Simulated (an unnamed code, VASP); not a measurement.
# Cross-check of In2SbAs (ordered alloy, x = 0.5, built in the cubic cell of 8 atoms (invented)) between VASP and the unnamed code, part 2 of 2

One calculation is typed for both programs; each brings its own data sets. How far apart do they land? The cell is generated by rule, not measured, and may not be a known phase. The cell is taken from a series of runs on this material, whose earlier steps may have relaxed, scaled, displaced or heated it; both programs get it as it stands.

VASP 6.6.1 and the unnamed code.

So far: The starting structure; the unnamed code: relaxation of cell and atoms, r2SCAN.

## Step 3: VASP: relaxation of cell and atoms, r2SCAN

Level of this step: r2SCAN; plane waves and PAW (Sb, As, In_d); invented cell (VASP).

The same cell, functional, mesh and smearing now go to VASP, with its own data sets.

Lines of VASP's logs that name or quote its potential files are left out.

INCAR

```
SYSTEM = In2SbAs
PREC = Accurate
ENCUT = 550
EDIFF = 1E-07
NELM = 120
ISMEAR = 0
SIGMA = 0.1
LREAL = .FALSE.
ALGO = Normal
METAGGA = R2SCAN
LASPH = .TRUE.
NBANDS = 24
LORBIT = 11
LWAVE = .FALSE.
LCHARG = .FALSE.
ISIF = 3
IBRION = 2
NSW = 80
EDIFFG = -0.005
GGA_COMPAT = .FALSE.
NELMIN = 4
LMIXTAU = .TRUE.
KPAR = 2
```

POSCAR

```
In2SbAs
1.0
    4.5079680000      0.0000000000      0.0000000000
    0.0000000000      4.5079680000      0.0000000000
    0.0000000000      0.0000000000      6.2727500000
Sb As In
1 1 2
Direct
    0.0000000000      0.0000000000      0.0000000000
    0.5000000000      0.5000000000      0.5000000000
    0.0000000000      0.5000000000      0.7327044757
    0.5000000000      0.0000000000      0.2672955243
```

KPOINTS

```
Automatic mesh
0
Gamma
10 10 8
0 0 0
```

PAW data sets: Sb, As and In_d (PBE family, release 64).

Run with:

```console
$ mpirun -np 2 vasp_std
```

Numbers of over 12 decimals in the logs are rounded to 6 here.

The program printed:

```text
[banner, memory and clock lines left out]
running    2 mpi-ranks, on    1 nodes
 distrk:  each k-point on    1 cores,    2 groups
 distr:  one band on    1 cores,    1 groups

 POSCAR found type information on POSCAR SbAsIn
 POSCAR found :  3 types and       4 ions
|                                                                             |
|               ----> ADVICE to this user running VASP <----                  |
|                                                                             |
|     You enforced a specific xc type in the INCAR file but a different       |
|     [... a line on the potential file left out ...]
|     I HOPE YOU KNOW WHAT YOU ARE DOING!                                     |
|                                                                             |

 LDA part: xc-table for (None), standard interpolation
 POSCAR, INCAR and KPOINTS ok, starting setup
 FFT: planning ... GRIDC
 FFT: planning ... GRID_SOFT
 FFT: planning ... GRID
 WAVECAR not read
 entering main loop
       N       E                     dE             d eps       ncg     rms          rms(c)
DAV:   1     0.222202472083E+03    0.22220E+03   -0.17030E+04  5040   0.167E+03
DAV:   2    -0.658172503015E+02   -0.28802E+03   -0.28240E+03  5224   0.404E+02
DAV:   3    -0.922599132158E+02   -0.26443E+02   -0.26195E+02  6560   0.137E+02
DAV:   4    -0.931906830598E+02   -0.93077E+00   -0.93020E+00  5632   0.295E+01
DAV:   5    -0.932440755246E+02   -0.53392E-01   -0.53390E-01  8848   0.600E+00    0.781E+00
DAV:   6    -0.890540287819E+02    0.41900E+01   -0.33085E+00  6208   0.330E+01    0.406E+00
DAV:   7    -0.857232515464E+02    0.33308E+01   -0.92141E-01  5296   0.955E+00    0.170E+00
DAV:   8    -0.867549777274E+02   -0.10317E+01   -0.11859E+00  5200   0.785E+00    0.156E+00
DAV:   9    -0.866445594111E+02    0.11042E+00   -0.95149E-02  6016   0.306E+00    0.909E-01
DAV:  10    -0.866347279209E+02    0.98315E-02   -0.16751E-02  6696   0.958E-01    0.680E-01
DAV:  11    -0.867222704814E+02   -0.87543E-01   -0.59018E-02  5072   0.197E+00    0.206E-01
DAV:  12    -0.867227466533E+02   -0.47617E-03   -0.62385E-03  5712   0.666E-01    0.275E-01
DAV:  13    -0.867065215115E+02    0.16225E-01   -0.10859E-02  5176   0.912E-01    0.282E-01
DAV:  14    -0.867223100648E+02   -0.15789E-01   -0.78858E-03  5080   0.704E-01    0.785E-02
[...]
DAV:  20    -0.867283672604E+02   -0.36827E-04   -0.20010E-05  6464   0.431E-02    0.102E-01
DAV:  21    -0.867283853904E+02   -0.18130E-04   -0.23065E-05  5744   0.375E-02    0.556E-02
DAV:  22    -0.867283820851E+02    0.33054E-05   -0.52496E-06  5656   0.219E-02    0.331E-02
DAV:  23    -0.867283837296E+02   -0.16446E-05   -0.42964E-06  5536   0.137E-02    0.186E-02
DAV:  24    -0.867283808452E+02    0.28844E-05   -0.33600E-06  5832   0.129E-02    0.153E-02
DAV:  25    -0.867283833986E+02   -0.25534E-05   -0.10585E-06  5128   0.843E-03    0.225E-03
DAV:  26    -0.867283836446E+02   -0.24603E-06   -0.67975E-07  5592   0.671E-03    0.227E-03
DAV:  27    -0.867283836692E+02   -0.24581E-07   -0.21243E-07  4264   0.323E-03
   1 F= -.86728384E+02 E0= -.86728240E+02  d E =-.867284E+02
[... from here on, the cycles between the ionic steps are left out ...]
   2 F= -.86729867E+02 E0= -.86729723E+02  d E =-.148304E-02
   3 F= -.86730254E+02 E0= -.86730112E+02  d E =-.187040E-02
   4 F= -.86731071E+02 E0= -.86730930E+02  d E =-.816508E-03
   5 F= -.86731107E+02 E0= -.86730968E+02  d E =-.853294E-03
   6 F= -.86731112E+02 E0= -.86730972E+02  d E =-.857871E-03
   7 F= -.86731111E+02 E0= -.86730972E+02  d E =-.857241E-03
 curvature:  -0.98 expect dE=-0.358E-05 dE for cont linesearch -0.363E-06
 ZBRENT: accuracy reached
 trial: gam= 0.00395 g(F)=  0.341E-05 g(S)=  0.239E-06 ort =-0.305E-04 (trialstep = 0.100E+01)
 search vector abs. value=  0.345E-05
 bond charge predicted
       N       E                     dE             d eps       ncg     rms          rms(c)
DAV:   1    -0.867311086859E+02    0.25525E-05   -0.88296E-04  6512   0.179E-01    0.140E-02
DAV:   2    -0.867311134054E+02   -0.47195E-05   -0.43144E-05  6816   0.501E-02    0.459E-03
DAV:   3    -0.867311139294E+02   -0.52397E-06   -0.21383E-06  5832   0.137E-02    0.370E-03
DAV:   4    -0.867311137016E+02    0.22784E-06   -0.35609E-07  5024   0.699E-03    0.184E-03
DAV:   5    -0.867311136982E+02    0.33406E-08   -0.21099E-07  4488   0.387E-03
   8 F= -.86731114E+02 E0= -.86730974E+02  d E =-.239233E-05
 trial-energy change:   -0.000002  1 .order   -0.000002   -0.000004   -0.000001
 step:   1.6538(harm=  1.6538)  dis= 0.00047  next Energy=   -86.731114 (dE=-0.292E-05)
 reached required accuracy - stopping structural energy minimisation
```

Parts of OUTCAR (step 3):

```text
ion  position               nearest neighbor table
   1  0.000  0.000  0.000-   3 2.81   4 2.81   3 2.81   4 2.81
   2  0.500  0.500  0.500-   3 2.69   4 2.69   4 2.69   3 2.69
   3  0.000  0.500  0.733-   2 2.69   2 2.69   1 2.81   1 2.81
   4  0.500  0.000  0.267-   2 2.69   2 2.69   1 2.81   1 2.81

  LATTYP: Found a simple tetragonal cell.
 ALAT       =     4.5079680000
 C/A-ratio  =     1.3914805961

 Subroutine GETGRP returns: Found  8 space group operations
 (whereof  8 operations were pure point group operations)

The static configuration has the point symmetry D_2d.

 Found    105 irreducible k-points:

   k-points           NKPTS =    105   k-points in BZ     NKDIM =    105   number of bands    NBANDS=     24

   dimension x,y,z NGX =    36 NGY =   36 NGZ =   48
   dimension x,y,z NGXF=    72 NGYF=   72 NGZF=   96

   ENCUT  =  550.0 eV  40.42 Ry    6.36 a.u.   8.62  8.62 11.99*2*pi/ulx,y,z

   NELECT =      36.0000    total number of electrons

 k-points in reciprocal lattice and weights: Automatic mesh
   0.00000000  0.00000000  0.00000000       0.001
   0.10000000  0.00000000  0.00000000       0.005
   0.20000000  0.00000000  0.00000000       0.005
   0.30000000  0.00000000  0.00000000       0.005
   0.40000000  0.00000000  0.00000000       0.005
   0.50000000  0.00000000  0.00000000       0.003
   0.10000000  0.10000000  0.00000000       0.005
   0.20000000  0.10000000  0.00000000       0.010
   0.30000000  0.10000000  0.00000000       0.010
[...]
0.50000000  0.40000000  0.50000000       0.005
   0.50000000  0.50000000  0.50000000       0.001

 average (electrostatic) potential at core
       1 -92.6698       2 -54.3483       3-102.3044       4-102.3044

 E-fermi :   4.4210

 k-point     1 :       0.0000    0.0000    0.0000
  band No.  band energies     occupation
    ...
     15       1.9834      2.00000
     16       4.1859      1.99912
     17       4.2888      1.93843
     18       4.3695      1.53343
     19       4.3695      1.53343
     20       6.1959      0.00000
     21       6.2309      0.00000
     22       8.0210      0.00000
     23       8.0210      0.00000
     24       8.0312      0.00000

 k-point     2 :       0.1000    0.0000    0.0000
  band No.  band energies     occupation
    ...
     14       1.7123      2.00000
     15       2.0397      2.00000
     16       3.2263      2.00000
     17       4.0890      2.00000
     18       4.3368      1.76637
     19       5.0960      0.00000
     20       6.3063      0.00000
     21       6.7240      0.00000
     22       7.9992      0.00000
     23       8.0829      0.00000
    ...

 k-point     3 :       0.2000    0.0000    0.0000
  band No.  band energies     occupation
    ...
     14       1.2462      2.00000
     15       2.1119      2.00000
     16       2.2025      2.00000
     17       3.5585      2.00000
     18       4.2318      1.99255
     19       5.6627      0.00000
     20       6.5586      0.00000
     21       7.7290      0.00000
     22       8.1526      0.00000
     23       8.2683      0.00000
    ...

  Total        0.0014635      0.0014635     -0.0043009      0.0000000      0.0000000      0.0000000
  in kB        0.0184410      0.0184410     -0.0541934      0.0000000      0.0000000      0.0000000
  external PRESSURE =      -0.0057705 kB  Pullay stress =       0.0000000 kB

  energy-cutoff  :      550.00
  volume of cell :      127.15
      direct lattice vectors                 reciprocal lattice vectors
     4.478388982  0.000000000 -0.000000000     0.223294583  0.000000000  0.000000000
     0.000000000  4.478388982  0.000000000     0.000000000  0.223294583  0.000000000
    -0.000000000  0.000000000  6.339798644     0.000000000  0.000000000  0.157733716

 POSITION                                       TOTAL-FORCE (eV/Angst)
 -----------------------------------------------------------------------------------
      0.00000      0.00000     -0.00000        -0.000000     -0.000000      0.000000
      2.23919      2.23919      3.16990        -0.000000      0.000000      0.000000
     -0.00000      2.23919      4.64914         0.000000     -0.000000     -0.002262
      2.23919      0.00000      1.69066        -0.000000     -0.000000      0.002262
 -----------------------------------------------------------------------------------
    total drift:                                0.000000     -0.000000      0.000000

  FREE ENERGIE OF THE ION-ELECTRON SYSTEM (eV)
  ---------------------------------------------------
  free  energy   TOTEN  =       -86.7311136982 eV

  energy  without entropy=      -86.7308345414  energy(sigma->0) =      -86.73097412

 reached required accuracy - stopping structural energy minimisation

 total charge
# of ion       s       p       d       tot
------------------------------------------
    1        1.110   1.370   0.020   2.500
    2        1.220   1.559   0.020   2.799
    3        0.848   0.722   9.874  11.444
    4        0.848   0.722   9.874  11.444
--------------------------------------------------
tot          4.026   4.372  19.788  28.185

[... 3 further parts left out ...]
```

The run keeps the 8 symmetry operations of its start, so it cannot find a distortion of lower symmetry.

## Step 4: Differences

Known differences besides the potentials themselves: VASP keeps PBE cores, the unnamed code makes them for the functional; the data sets hold 56 valence electrons in the unnamed code (on its PAW soft_1 files) and 36 in VASP; the cutoff is 500 eV in the unnamed code and 550 eV in VASP; the unnamed code adds a Pulay correction to the stress that steers its cell, VASP none. Total energies have different zeros and are not compared.

Compared:

```tsv
quantity	unnamed code	VASP	difference
volume (Å³)	127.06	127.15	-0.07 %
edge a after relaxation, in the typed setting (Å)	4.478	4.478	-0.02 %
edge c after relaxation, in the typed setting (Å)	6.337	6.340	-0.04 %
```

## Step 5: Summary of results

```json
{"difference in volume (relaxation of cell and atoms, r2SCAN)": "-0.071 %"}
```

What this shows: The difference in volume is -0.071 % (relaxation of cell and atoms, r2SCAN), within the 1.2 % picked in this series as the mark of a large difference, as far as the stopping tolerances let one tell. The data sets hold unlike numbers of valence electrons (56 in the unnamed code and 36 in VASP), so part of the differences may come from the potentials. How closely two codes agree says nothing of how well the functional describes the real material.

[Lines on the potential files, build, host, timing and source positions are cut from VASP's logs without a mark.]

[Logs are printed without paths, hosts, clocks, repeated set-up lines and the standing remarks that a program may print on its own settings, such as how far it seeks lower states.]

[Hosts, paths, dates, database ids (printed as entryN), source tags and the programs' standing remarks are cut or masked in the printed files.]

[VASP runs that did not converge can be left out without a line of their own.]
